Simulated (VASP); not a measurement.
Runs of VASP 6.6.1 on WAu. Symmetry: F-43m, No. 216, cubic system. Conventional cell: a = 5.496 Å, b = 5.496 Å, c = 5.496 Å, α = 90.00°, β = 90.00°, γ = 90.00°. Around W (site symmetry -43m) lie 4 Au at 2.38 Å. Au (site symmetry -43m) is surrounded by 4 W at 2.38 Å. The cell was built by a generator and needn't be a form met in nature.

| task | potentials or basis | cell | other keys | gap on the mesh (eV) | pressure (GPa) | relaxed volume (Å³/atom) |
| --- | --- | --- | --- | --- | --- | --- |
| relaxation of cell and atoms | VASP PAW PBE potentials, release 64 (W_sv, Au) | relaxed | - | none | -0.1 | 24.65 |
| relaxation of cell and atoms | VASP PAW PBE potentials, release 54 (W, Au) | relaxed | - | none | 0.0 | 24.37 |
| relaxation of cell and atoms | VASP PAW PBE potentials, release 64 (W_sv_GW, Au_sv_GW) | relaxed | - | none | 0.0 | (a) |
| relaxation of cell and atoms | VASP PAW PBE potentials, release 54 (W_sv, Au) | relaxed | - | none | -0.1 | 24.65 |
| relaxation of shape and atoms at fixed volume | VASP PAW PBE potentials, release 64 (W_sv, Au) | relaxed at fixed volume | ISIF = 4; EDIFF = 1e-05; PREC = Normal | none | 33.2 | - |
| relaxation of cell and atoms | VASP PAW PBE potentials, release 64 (W_sv_GW, Au_GW) | relaxed | - | none | 0.0 | 24.45 |
| relaxation of cell and atoms | VASP PAW PBE potentials, release 64 (W, Au) | relaxed | - | none | 0.0 | 24.37 |

Alike in all rows: level PBE; no spin polarisation; k mesh 8 × 8 × 8; cutoff (eV) 600; smearing fermi-dirac 0.05 eV.

Q: Estimate the missing entries.

A: (a) 24.47.

Caveats: the volume moved by over 15 % at a fixed basis, so the end points are rough (some runs); the relaxation stopped at its first step, so nothing moved (some runs); the pressure on the cell as given is tens of GPa (some runs).

A k mesh can miss the band edges, and the runs leave out spin-orbit coupling on Au, W.

A gap of «none» marks a metal or a gap under the smearing width.

The runs don't all hold the same shells in valence.

Time and hardware: 7 timed runs behind this (PBE cell relaxation; inputs of 2 atoms) took 11 s to 3.2 min of wall time each (median 2.3 min), on one MPI rank of Intel Xeon Platinum 8259CL (Skylake/Cascade Lake). Launch command: `mpirun -np 1 vasp_std > vasp.out`. The hosts were shared with other jobs.
